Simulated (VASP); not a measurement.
Calculation: PBE GGA, VASP's PBE PAW potentials (set 64) (plane waves; VASP).

A VASP calculation is set up with these files.

### INCAR
```
SYSTEM = Sb in layer 3 of a Ge(100) film
PREC = Normal
ENCUT = 450
EDIFF = 1E-6
NELM = 100
ALGO = Normal
LREAL = Auto
LASPH = .TRUE.
ISMEAR = 0
SIGMA = 0.05
GGA = PE
LMAXMIX = 4
LWAVE = .FALSE.
LCHARG = .FALSE.
NELMIN = 4
LDIPOL = .TRUE.
IDIPOL = 3
DIPOL = 0.5 0.5 0.5
SYMPREC = 1E-4
ISPIN = 2
NUPDOWN = 1
MAGMOM = 60*0.0167
LORBIT = 11
LVHAR = .TRUE.
```

KPOINTS:
```
kpoints
0
Gamma
  3 3 1
0 0 0
```

### POSCAR
```
Sb in layer 3 of a Ge(100) film
1
    8.1458700000     0.0000000000     0.0000000000
    0.0000000000     8.1458700000     0.0000000000
    0.0000000000     0.0000000000    31.3220000000
Ge Sb H
43 1 16
Direct
  0.9999544793   0.0000908557   0.2705904910
  0.2499327790   0.0001156566   0.3155382605
  0.2503987759   0.2501443361   0.3613519631
  0.9999842976   0.2509937364   0.4070611659
  0.0000120975   0.0001084435   0.4528241490
  0.2501808899   0.0000428048   0.4988463790
  0.2540989824   0.2506166937   0.5447101485
  0.0000460069   0.2667704562   0.5888339930
  0.2662551126   0.0000016489   0.6879530320
  0.2524871451   0.2533695590   0.7311509740
  0.9999424155   0.5000167057   0.2705872336
  0.2499853300   0.5000870775   0.3155112151
  0.2503144898   0.7500598243   0.3613365933
  0.9999664787   0.7491678857   0.4070761641
  0.0000270100   0.5000286656   0.4532630278
  0.2518460619   0.4999554839   0.4985105481
  0.2539818056   0.7493053800   0.5446545756
  0.9998772819   0.7336767348   0.5887902688
  0.0001315296   0.5000697753   0.6396490796
  0.2524043975   0.5000836888   0.6850668112
  0.2525857531   0.7466921373   0.7311712497
  0.5000012413   0.9999391920   0.2705764319
  0.7499939357   0.0001544959   0.3155464464
  0.7495116166   0.2501399560   0.3613723895
  0.4999217340   0.2498878293   0.4070395040
  0.5000532432   0.9999726939   0.4530729972
  0.7498807111   0.0000746709   0.4988354105
  0.7459167007   0.2507183314   0.5447190795
  0.5000109496   0.2513888778   0.5922036520
  0.5008341662   0.9998300377   0.6378198247
  0.7355864809   0.0001153040   0.6879604886
  0.7481214896   0.2537500856   0.7310270323
  0.5000222085   0.5000035752   0.2706367121
  0.7500612487   0.5000672515   0.3155250875
  0.7496217974   0.7500989719   0.3613306483
  0.4999884767   0.7501740709   0.4070178982
  0.5001693502   0.4999948382   0.4524893485
  0.7483649910   0.5000264316   0.4985278183
  0.7458274886   0.7494229593   0.5446616774
  0.4998895018   0.7482918193   0.5921741537
  0.4999521054   0.5002028436   0.6383884111
  0.7475571666   0.4999377918   0.6849009950
  0.7477640400   0.7462864254   0.7310855354
  0.0000410422   0.9996722212   0.6381340365
  0.9999893423   0.1510914414   0.2403793361
  0.9999837443   0.8490236926   0.2403929006
  0.4023320881   0.2549053791   0.7617323699
  0.0988097165   0.2488448959   0.7604899430
  0.9999939792   0.6510465060   0.2403865820
  0.9999972519   0.3490799590   0.2403947104
  0.4024005086   0.7452616551   0.7617546020
  0.0987731745   0.7512313196   0.7605111011
  0.4999934192   0.1509075295   0.2404094963
  0.4999997860   0.8491921896   0.2404192840
  0.9013685401   0.2491143555   0.7604912638
  0.5976101958   0.2541642513   0.7615284529
  0.5000053507   0.6510279649   0.2404083283
  0.5000018416   0.3490239628   0.2404044256
  0.9013729623   0.7509752301   0.7605037903
  0.5975462932   0.7460164434   0.7615475122
```

POTCAR, in this order: Ge Sb H (PBE.64 set). Program: vasp_std. Read from the step before: WAVECAR.

What VASP printed:

OSZICAR:
```
       N       E                     dE             d eps       ncg     rms          rms(c)
DAV:   1    -0.245181474748E+03   -0.24518E+03   -0.30918E-04  3544   0.964E-02    0.178E-02
DAV:   2    -0.245181515111E+03   -0.40363E-04   -0.12520E-03  3776   0.196E-01    0.249E-02
DAV:   3    -0.245181336365E+03    0.17875E-03   -0.33089E-04  3400   0.103E-01    0.234E-03
DAV:   4    -0.245181337031E+03   -0.66527E-06   -0.10928E-05  3256   0.649E-03    0.216E-03
DAV:   5    -0.245181337069E+03   -0.38356E-07   -0.83543E-07  2064   0.192E-03
   1 F= -.24518134E+03 E0= -.24517948E+03  d E =-.370609E-02  mag=     1.0000
```

### OUTCAR
```
------------------------ aborting loop because EDIFF is reached ----------------------------------------
  FORCE on cell =-STRESS in cart. coord.  units (eV):
  Direction    XX          YY          ZZ          XY          YZ          ZX
  --------------------------------------------------------------------------------------
  Total       17.7629406     17.8732410      3.3085017      0.0136207      0.0854683     -0.0552138
  in kB       13.6930757     13.7781040      2.5504541      0.0104999      0.0658857     -0.0425631
  external PRESSURE =      10.0072113 kB  Pullay stress =       0.0000000 kB
  volume of cell :     2078.38
      direct lattice vectors                 reciprocal lattice vectors
     8.145870000  0.000000000  0.000000000     0.122761596  0.000000000  0.000000000
     0.000000000  8.145870000  0.000000000     0.000000000  0.122761596  0.000000000
     0.000000000  0.000000000 31.322000000     0.000000000  0.000000000  0.031926441
 POSITION                                       TOTAL-FORCE (eV/Angst)
 -----------------------------------------------------------------------------------
      8.14550      0.00074      8.47544         0.002635     -0.011123     -0.024144
      2.03592      0.00094      9.88329        -0.003826      0.003544     -0.025896
      2.03972      2.03764     11.31827        -0.023896     -0.002726     -0.069428
      8.14574      2.04456     12.74997        -0.000376     -0.034656      0.007347
      0.00010      0.00088     14.18336         0.004280      0.002788      0.014543
      2.03794      0.00035     15.62487        -0.068343     -0.001559      0.023772
      2.06986      2.04149     17.06141         0.009009     -0.005491     -0.011503
      0.00037      2.17308     18.44346        -0.002745     -0.041573     -0.025417
      2.16888      0.00001     21.54806        -0.020094     -0.003088      0.008271
      2.05673      2.06392     22.90111        -0.042709      0.010006      0.002508
      8.14540      4.07307      8.47533         0.007707      0.008808     -0.015833
      2.03635      4.07364      9.88244         0.003968      0.002678     -0.019869
      2.03903      6.10989     11.31778        -0.025456      0.005630     -0.061804
      8.14560      6.10262     12.75044         0.000334      0.034931     -0.002936
      0.00022      4.07317     14.19710         0.005702      0.002399      0.029171
      2.05151      4.07257     15.61435        -0.045183     -0.006478      0.058826
      2.06890      6.10374     17.05967         0.000810      0.009771      0.007365
      8.14487      5.97644     18.44209         0.008498     -0.018426     -0.020786
      0.00107      4.07350     20.03509         0.004851      0.007547      0.052455
      2.05605      4.07362     21.45766         0.032949     -0.000796     -0.052217
      2.05753      6.08246     22.90175        -0.052904     -0.005437      0.014394
      4.07295      8.14537      8.47499        -0.001576      0.032639      0.010870
      6.10935      0.00126      9.88355         0.005745      0.005741     -0.025457
      6.10542      2.03761     11.31891         0.022252     -0.002725     -0.066548
      4.07230      2.03555     12.74929         0.002317     -0.020855     -0.017642
      4.07337      8.14565     14.19115         0.000463      0.000751     -0.011780
      6.10843      0.00061     15.62452         0.062135      0.004867      0.028607
      6.07614      2.04232     17.06169        -0.003721     -0.011121     -0.011302
      4.07302      2.04778     18.54900         0.002787     -0.000353      0.028389
      4.07973      8.14449     19.97779        -0.034617      0.001548     -0.076039
      5.99199      0.00094     21.54830        -0.050092     -0.013534      0.037881
      6.09410      2.06702     22.89723         0.004614     -0.004462      0.028986
      4.07312      4.07296      8.47688         0.002985      0.003552     -0.044370
      6.10990      4.07348      9.88288        -0.008398      0.002439     -0.016820
      6.10632      6.11021     11.31760         0.026134      0.005470     -0.061986
      4.07284      6.11082     12.74861        -0.000023      0.011172     -0.027829
      4.07431      4.07289     14.17287         0.005316      0.003416     -0.011872
      6.09608      4.07315     15.61489         0.021869     -0.001588      0.030180
      6.07541      6.10470     17.05989        -0.004876      0.007169      0.012655
      4.07203      6.09549     18.54808         0.001251      0.026790      0.012427
      4.07254      4.07459     19.99560        -0.004036     -0.054703      0.011260
      6.08950      4.07243     21.45247        -0.021031      0.014089     -0.048634
      6.09119      6.07915     22.89906         0.063860      0.004355      0.003759
      0.00033      8.14320     19.98763         0.056558      0.075989      0.070262
      8.14578      1.23077      7.52916         0.000722     -0.010430     -0.000830
      8.14574      6.91604      7.52959         0.000492      0.010022      0.001006
      3.27734      2.07643     23.85898        -0.013146      0.021966      0.064207
      0.80489      2.02706     23.82007         0.018618     -0.007545      0.016228
      8.14582      5.30334      7.52939         0.000185     -0.008262      0.000430
      8.14585      2.84356      7.52964         0.000349     -0.001745     -0.006389
      3.27790      6.07080     23.85968        -0.014871     -0.024977      0.066105
      0.80459      6.11943     23.82073         0.027714      0.005699      0.009135
      4.07288      1.22927      7.53011         0.000891      0.003516     -0.009658
      4.07293      6.91741      7.53041         0.001068     -0.024762     -0.023062
      7.34243      2.02925     23.82011        -0.011135      0.000538      0.020223
      4.86805      2.07039     23.85259         0.049633      0.024028      0.037843
      4.07298      5.30319      7.53007         0.001055     -0.016293      0.004619
      4.07295      2.84310      7.52995         0.001004      0.011004      0.003305
      7.34247      6.11735     23.82050        -0.029335     -0.002885      0.010216
      4.86753      6.07695     23.85319         0.021628     -0.027270      0.062803
 -----------------------------------------------------------------------------------
    total drift:                               -0.053967      0.048052     -0.294282
  FREE ENERGIE OF THE ION-ELECTRON SYSTEM (eV)
  ---------------------------------------------------
  free  energy   TOTEN  =      -245.1813370691 eV

  energy  without entropy=     -245.1776309802  energy(sigma->0) =     -245.17948402

 total charge

# of ion       s       p       d       tot
------------------------------------------
    1        1.103   1.366   0.081   2.549
    2        1.123   1.238   0.054   2.415
    3        1.132   1.216   0.055   2.403
    4        1.134   1.210   0.055   2.400
    5        1.135   1.206   0.055   2.396
    6        1.141   1.204   0.055   2.399
    7        1.141   1.203   0.055   2.399
    8        1.150   1.189   0.055   2.394
    9        1.136   1.223   0.054   2.413
   10        1.105   1.364   0.081   2.550
   11        1.103   1.366   0.081   2.550
   12        1.123   1.239   0.054   2.415
   13        1.132   1.215   0.055   2.403
   14        1.134   1.210   0.055   2.399
   15        1.136   1.209   0.055   2.400
   16        1.142   1.208   0.055   2.405
   17        1.141   1.203   0.055   2.399
   18        1.150   1.190   0.056   2.395
   19        1.139   1.210   0.056   2.405
   20        1.128   1.232   0.054   2.413
   21        1.105   1.364   0.081   2.550
   22        1.103   1.367   0.081   2.551
   23        1.123   1.239   0.054   2.415
   24        1.132   1.216   0.055   2.403
...
```
(Selected blocks of OUTCAR.)

This is a static run at fixed atoms, and its electronic loop converged. The geometry is not fully relaxed: the largest force, on Sb, is 0.12 eV/Å.

The cell is a thin slab with vacuum, built from Ge (diamond).
